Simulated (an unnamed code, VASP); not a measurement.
# One calculation of GeSO, two programs

```xyz
3
Lattice="3.3298 0.0000 0.0000 -1.6649 2.7464 0.0000 0.0000 0.0000 32.0000" Properties=species:S:1:pos:R:3 pbc="T T T"
Ge    0.0000    0.0375   16.1655
O     0.0000    1.7790   17.0787
S     1.6649    0.9299   14.7558
```

Change from the starting cell: strain along x +0.050, atoms relaxed.

Alike in both runs: functional PBE; dispersion D3(BJ); k mesh 15 × 15 × 1; occupations gaussian, width 0.02 eV; no spin polarisation.

The unnamed code relaxed the structure, and its values are those at the end. VASP's run is a single point on that final structure, the one shown.

|  | VASP | unnamed code |
| --- | --- | --- |
| version | VASP 6.6.1 | unnamed code |
| potentials or method | VASP PAW PBE potentials, release 64 (Ge_d, O, S) | scalar-relativistic, plane waves, PAW |
| plane-wave cutoff (eV) | 520 | 420 |
| valence electrons in the cell | 26 | 26 |

```csv
,VASP,unnamed code,unnamed code less VASP
gap on the k mesh at the Fermi level (eV),0.63,0.64,+0.010
least direct gap on the mesh (eV),0.63,0.64,+0.010
rms of the force components (eV/Å),0.023,0.002,-0.0211
```

The unnamed code warned: «stress_scf_threshold_loose».
